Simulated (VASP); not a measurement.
# A VASP study of Fe2B (SCAN): structure first, properties next, part 4 of 10

What structure does Fe2B take at this level, and what are its properties? The start is a cell from a database of measured crystal structures.

VASP 6.6.1, plane waves and PAW; the level of theory is named at each step.

So far, largest spin moment in the PAW sphere (μB): step 2 (magnetic order: ferromagnetic) 2.48; step 3 (magnetic order: antiferromagnetic within the cell) 2.23; step 4 (magnetic order: antiferromagnetic, q = (0, 0, 1/2)) 2.48; step 5 (magnetic order: antiferromagnetic, q = (1/2, 1/2, 1/2)) 2.41; step 6 (magnetic order: antiferromagnetic, q = (1/2, 0, 0)) 2.35.

## 8. Full relaxation (SCAN)

This step: SCAN, spin-polarised from a ferromagnetic start; plane waves and PAW (Fe, B) (VASP 6.6.1).

System of this step: Fe2B. Symmetry: I4/mcm, No. 140, tetragonal system. The conventional cell has a = 5.109 Å, b = 5.109 Å, c = 4.249 Å, α = 90.00°, β = 90.00°, γ = 90.00°. Nearest to Fe lie 4 B at 2.18 Å and 1 Fe at 2.40 Å. Nearest to B lie 2 B at 2.12 Å and 8 Fe at 2.18 Å. Farther neighbours are not listed.

The start need not lie at this functional's minimum. ISIF = 3 frees volume, shape and positions, and EDIFFG sets the threshold on forces and stress at which the search stops.

Input file INCAR:

```
SYSTEM = Fe2B
PREC = Accurate
ENCUT = 420
EDIFF = 1E-06
NELM = 100
ISMEAR = 1
SIGMA = 0.2
LREAL = .FALSE.
ALGO = Normal
METAGGA = SCAN
LASPH = .TRUE.
NBANDS = 34
ISPIN = 2
MAGMOM = 2.48 2.48 2.48 2.48 -0.23 -0.23
LMAXMIX = 4
LORBIT = 11
LWAVE = .FALSE.
LCHARG = .FALSE.
KPAR = 8
IBRION = 2
NSW = 60
ISIF = 3
EDIFFG = -0.01
```

Input file POSCAR:

```
Fe2B
1.0
   -2.5545000000      2.5545000000      2.1245000000
    2.5545000000     -2.5545000000      2.1245000000
    2.5545000000      2.5545000000     -2.1245000000
Fe B
4 2
Direct
    0.6661000000      0.1661000000      0.8322000000
    0.1661000000      0.3339000000      0.5000000000
    0.3339000000      0.8339000000      0.1678000000
    0.8339000000      0.6661000000      0.5000000000
    0.2500000000      0.2500000000      0.0000000000
    0.7500000000      0.7500000000      0.0000000000
```

Input file KPOINTS:

```
Automatic mesh
0
Gamma
7 7 7
0 0 0
```

The projector-augmented-wave data sets are Fe and B (PBE family, release 64).

Command:

```bash
$ mpirun -np 8 vasp_std
```

Log:

```text
[... set-up lines as in an earlier step ...]
 entering main loop
       N       E                     dE             d eps       ncg     rms          rms(c)
DAV:   1     0.213872865618E+03    0.21387E+03   -0.13893E+04  5440   0.121E+03
DAV:   2    -0.829308533723E+02   -0.29680E+03   -0.27392E+03  5446   0.299E+02
DAV:   3    -0.102723535669E+03   -0.19793E+02   -0.18312E+02  6150   0.989E+01
DAV:   4    -0.103196353899E+03   -0.47282E+00   -0.46865E+00  6812   0.154E+01
DAV:   5    -0.103202590889E+03   -0.62370E-02   -0.62268E-02  6446   0.153E+00    0.364E+01
DAV:   6    -0.938033117739E+02    0.93993E+01   -0.74265E+01  6848   0.131E+02    0.256E+01
DAV:   7    -0.886460370193E+02    0.51573E+01   -0.16458E+01  6370   0.615E+01    0.118E+01
DAV:   8    -0.889894485082E+02   -0.34341E+00   -0.11129E+00  5660   0.709E+00    0.447E+00
DAV:   9    -0.890017905783E+02   -0.12342E-01   -0.21613E-01  6492   0.413E+00    0.186E+00
DAV:  10    -0.890226988891E+02   -0.20908E-01   -0.99018E-02  6796   0.228E+00    0.702E-01
DAV:  11    -0.890315128345E+02   -0.88139E-02   -0.19851E-02  6006   0.998E-01    0.206E-01
DAV:  12    -0.890323674217E+02   -0.85459E-03   -0.29790E-03  6188   0.364E-01    0.107E-01
DAV:  13    -0.890321991975E+02    0.16822E-03   -0.10706E-03  6234   0.254E-01    0.574E-02
DAV:  14    -0.890321847403E+02    0.14457E-04   -0.25381E-04  6478   0.121E-01    0.220E-02
DAV:  15    -0.890321777362E+02    0.70041E-05   -0.48159E-05  5678   0.527E-02    0.113E-02
DAV:  16    -0.890321430253E+02    0.34711E-04   -0.52796E-06  6066   0.197E-02    0.647E-03
DAV:  17    -0.890321476715E+02   -0.46462E-05   -0.49272E-06  5454   0.169E-02    0.394E-03
DAV:  18    -0.890321405504E+02    0.71211E-05   -0.84545E-07  3416   0.915E-03    0.228E-03
DAV:  19    -0.890321518386E+02   -0.11288E-04   -0.23492E-07  2934   0.484E-03    0.145E-03
DAV:  20    -0.890321520891E+02   -0.25049E-06   -0.78512E-08  2904   0.213E-03
   1 F= -.89032152E+02 E0= -.89032744E+02  d E =-.890322E+02  mag=     9.3676
 curvature:   0.00 expect dE= 0.000E+00 dE for cont linesearch  0.000E+00
 trial: gam= 0.00000 g(F)=  0.605E-02 g(S)=  0.594E-01 ort = 0.000E+00 (trialstep = 0.100E+01)
 search vector abs. value=  0.654E-01
 bond charge predicted
       N       E                     dE             d eps       ncg     rms          rms(c)
DAV:   1    -0.893866361599E+02   -0.35448E+00   -0.72621E+00  5794   0.329E+01    0.621E+00
DAV:   2    -0.891444992618E+02    0.24214E+00   -0.15543E+00  6442   0.201E+01    0.547E+00
DAV:   3    -0.890644967347E+02    0.80003E-01   -0.19822E-01  6720   0.646E+00    0.156E+00
DAV:   4    -0.890582577212E+02    0.62390E-02   -0.23769E-02  6334   0.126E+00    0.581E-01
DAV:   5    -0.890530175832E+02    0.52401E-02   -0.45585E-03  7116   0.695E-01    0.206E-01
DAV:   6    -0.890523727741E+02    0.64481E-03   -0.10319E-03  6300   0.281E-01    0.118E-01
DAV:   7    -0.890520525653E+02    0.32021E-03   -0.26033E-04  6350   0.141E-01    0.633E-02
DAV:   8    -0.890518997320E+02    0.15283E-03   -0.58438E-05  6148   0.640E-02    0.298E-02
DAV:   9    -0.890519890147E+02   -0.89283E-04   -0.12513E-05  6294   0.321E-02    0.774E-03
DAV:  10    -0.890520014105E+02   -0.12396E-04   -0.29955E-06  5002   0.181E-02    0.333E-03
DAV:  11    -0.890520185879E+02   -0.17177E-04   -0.18878E-07  2878   0.500E-03    0.198E-03
DAV:  12    -0.890520179280E+02    0.65985E-06   -0.14352E-07  2854   0.405E-03
   2 F= -.89052018E+02 E0= -.89050733E+02  d E =-.198658E-01  mag=     9.1605
[...]
3 F= -.89058764E+02 E0= -.89058203E+02  d E =-.266124E-01  mag=     9.2478
[...]
4 F= -.89057617E+02 E0= -.89057448E+02  d E =-.254646E-01  mag=     9.2857
[...]
5 F= -.89060417E+02 E0= -.89060450E+02  d E =-.280057E-02  mag=     9.2844
[...]
6 F= -.89060648E+02 E0= -.89060742E+02  d E =-.303170E-02  mag=     9.2836
[...]
7 F= -.89060653E+02 E0= -.89060751E+02  d E =-.303667E-02  mag=     9.2836
[...]
8 F= -.89060656E+02 E0= -.89060758E+02  d E =-.303883E-02  mag=     9.2835
 curvature:  -1.17 expect dE=-0.133E-03 dE for cont linesearch -0.757E-06
 ZBRENT: bracketing found
 ZBRENT: accuracy reached
 trial: gam= 0.01430 g(F)=  0.351E-04 g(S)=  0.785E-04 ort =-0.578E-04 (trialstep = 0.974E+00)
 search vector abs. value=  0.113E-03
 bond charge predicted
       N       E                     dE             d eps       ncg     rms          rms(c)
DAV:   1    -0.890608602628E+02   -0.20409E-03   -0.10857E-02  6532   0.891E-01    0.159E-01
DAV:   2    -0.890601218825E+02    0.73838E-03   -0.12291E-03  6610   0.511E-01    0.139E-01
DAV:   3    -0.890602837426E+02   -0.16186E-03   -0.16201E-04  6678   0.171E-01    0.474E-02
DAV:   4    -0.890603120867E+02   -0.28344E-04   -0.21673E-05  6564   0.407E-02    0.203E-02
DAV:   5    -0.890603404877E+02   -0.28401E-04   -0.85453E-06  7788   0.324E-02    0.652E-03
DAV:   6    -0.890603419323E+02   -0.14446E-05   -0.18861E-06  4034   0.130E-02    0.337E-03
DAV:   7    -0.890603528019E+02   -0.10870E-04   -0.67055E-07  2786   0.702E-03    0.190E-03
DAV:   8    -0.890603519840E+02    0.81789E-06   -0.15986E-07  2784   0.312E-03
   9 F= -.89060352E+02 E0= -.89060512E+02  d E =0.303549E-03  mag=     9.2876
 trial-energy change:    0.000304  1 .order   -0.000053   -0.000110    0.000004
 step:   0.9397(harm=  0.9397)  dis= 0.00037  next Energy=   -89.060709 (dE=-0.530E-04)
 reached required accuracy - stopping structural energy minimisation
```

Run time: 10 min. Hardware: 8 MPI ranks of AMD EPYC 7R43, shared host; peak memory 1.6 GiB; 72 min of CPU time.

Parts of OUTCAR (step 8):

```text
   k-points           NKPTS =     40   k-points in BZ     NKDIM =     40   number of bands    NBANDS=     34

   NELECT =      38.0000    total number of electrons

 E-fermi :   7.2291

 spin component 1
 k-point     1 :       0.0000    0.0000    0.0000
  band No.  band energies     occupation
    ...
     18       4.6614      1.00000
     19       5.3415      1.00000
     20       5.3415      1.00000
     21       5.6693      1.00000
     22       6.8250      1.00748
     23       8.3219     -0.00000
     24       8.3220     -0.00000
     25      10.0224     -0.00000
     26      10.0226     -0.00000
     27      11.1708     -0.00000
    ...

 k-point     2 :       0.1429    0.0000    0.0000
  band No.  band energies     occupation
    ...
     18       4.8629      1.00000
     19       5.3253      1.00000
     20       5.3504      1.00000
     21       5.5727      1.00000
     22       6.6715      1.00029
     23       7.7684     -0.00046
     24       7.9143     -0.00001
     25       9.3992     -0.00000
     26      10.0053     -0.00000
     27      11.5654      0.00000
    ...

  Total       -0.0451336     -0.0451336     -0.0133910      0.0000000      0.0000000      0.0000000
  in kB       -1.3268068     -1.3268068     -0.3936590      0.0000000      0.0000000      0.0000000
  external PRESSURE =      -1.0157575 kB  Pullay stress =       0.0000000 kB

 POSITION                                       TOTAL-FORCE (eV/Angst)
 -----------------------------------------------------------------------------------
      0.84982      3.38211      0.00000        -0.003120     -0.003120      0.000000
      1.68247      0.84982      0.00000         0.003120     -0.003120      0.000000
      1.68247     -0.84982      2.12479         0.003120      0.003120     -0.000000
      0.84982      1.68247      2.12479        -0.003120      0.003120     -0.000000
      0.00000      0.00000      1.06239        -0.000000      0.000000      0.000000
      0.00000      0.00000      3.18718        -0.000000     -0.000000      0.000000
 -----------------------------------------------------------------------------------
    total drift:                               -0.000000     -0.000000      0.000000

  FREE ENERGIE OF THE ION-ELECTRON SYSTEM (eV)
  ---------------------------------------------------
  free  energy   TOTEN  =       -89.0603519840 eV

  energy  without entropy=      -89.0608335310  energy(sigma->0) =      -89.06051250

 reached required accuracy - stopping structural energy minimisation

 magnetization (x)
# of ion       s       p       d       tot
------------------------------------------
    1        0.007  -0.031   2.475   2.451
    2        0.007  -0.031   2.475   2.451
    3        0.007  -0.031   2.475   2.451
    4        0.007  -0.031   2.475   2.451
    5       -0.059  -0.169   0.000  -0.228
    6       -0.059  -0.169   0.000  -0.228
--------------------------------------------------
tot         -0.091  -0.462   9.901   9.348

[... 7 parts as in an earlier step ...]

[... 14 further parts left out ...]
```

CONTCAR:

```
Fe2B
   1.00000000000000
    -2.5322920879981416    2.5322920879981416    2.1247853805333379
     2.5322920879981416   -2.5322920879981416    2.1247853805333379
     2.5322920879981416    2.5322920879981416   -2.1247853805333379
  Fe              B
     4     2
Direct
     0.6677971263209448    0.1677971263209448    0.8355942526418895
     0.1677971263209448    0.3322028736790553    0.5000000000000000
     0.3322028736790553    0.8322028736790552    0.1644057473581105
     0.8322028736790552    0.6677971263209448    0.5000000000000000
     0.2500000000000000    0.2500000000000000    0.0000000000000000
     0.7500000000000000    0.7500000000000000    0.0000000000000000
```

The magnetic order is the lowest of the few collinear ones that converged above; longer or canted patterns were not tried. The run keeps the 16 symmetry operations of its start, so it cannot find a distortion of lower symmetry.

Step by step:

```csv
step,energy less that of the first step (eV),largest force (eV/Å),pressure (GPa),volume (Å³)
1,0.0000,0.1770,-4.44,55.45
2,-0.0199,0.0467,5.07,53.42
3,-0.0266,0.1003,2.05,54.04
4,-0.0255,0.1255,0.46,54.38
5,-0.0283,0.0244,0.21,54.43
6,-0.0285,0.0094,0.12,54.45
7,-0.0285,0.0109,0.11,54.45
8,-0.0285,0.0135,0.11,54.45
9,-0.0282,0.0044,-0.10,54.50
```

```csv
"conventional cell, symmetrised",before,after,change
a (Å),5.109,5.065,-0.9 %
b (Å),5.109,5.065,-0.9 %
c (Å),4.249,4.250,+0.0 %
volume (Å³/atom),9.24,9.08,-1.7 %
```

The atoms that moved most (Å, as changes of fractional coordinates times the final cell):

```csv
atom,dx,dy,dz,length
Fe2,-0.009,0.009,0.000,0.012
Fe4,0.009,-0.009,0.000,0.012
Fe3,-0.009,-0.009,0.000,0.012
Fe1,0.009,0.009,0.000,0.012
```

The relaxed structure:

```
Fe B
1.0
    -2.53229    2.53229    2.12479
     2.53229   -2.53229    2.12479
     2.53229    2.53229   -2.12479
Fe B
4 2
Direct
  0.66780 0.16780 0.83559
  0.16780 0.33220 0.50000
  0.33220 0.83220 0.16441
  0.83220 0.66780 0.50000
  0.25000 0.25000 0.00000
  0.75000 0.75000 0.00000
```

Numbers from this step:

| Property | Result |
| --- | --- |
| electrons | 38 |
| bands | 34 |
| irreducible k-points | 40 |
| symmetry operations | 16 |
| free energy (TOTEN) | -89.0604 eV |
| energy at zero smearing | -89.0605 eV |
| Fermi energy | 7.229 eV |
| pressure | -0.1016 GPa |
| moment of the cell, from the last line of the log | 9.288 μB |
| SCF cycles over all ionic steps | 90 |

Spin moment in the PAW sphere by atom:

```csv
atom,spin moment in the PAW sphere (μB)
Fe1,2.45
Fe2,2.45
Fe3,2.45
Fe4,2.45
B5,-0.23
B6,-0.23
```

It ends with a largest force of 0.004 eV/Å and a pressure of -0.10 GPa.

(Part 4 of 10 ends here.)

[Lines on the potential files, build, host, timing and source positions are cut from VASP's logs without a mark.]

[Logs are printed without paths, hosts, clocks, repeated set-up lines and the standing remarks that a program may print on its own settings, such as how far it seeks lower states.]

[Hosts, paths, dates, database ids (printed as entryN), source tags and the programs' standing remarks are cut or masked in the printed files.]

[A measured line is paired with the nearest computed mode of its activity, which favours agreement.]

[In band tables of VASP the shares of atoms and orbitals are scaled to a sum of 1 inside the atoms' spheres.]
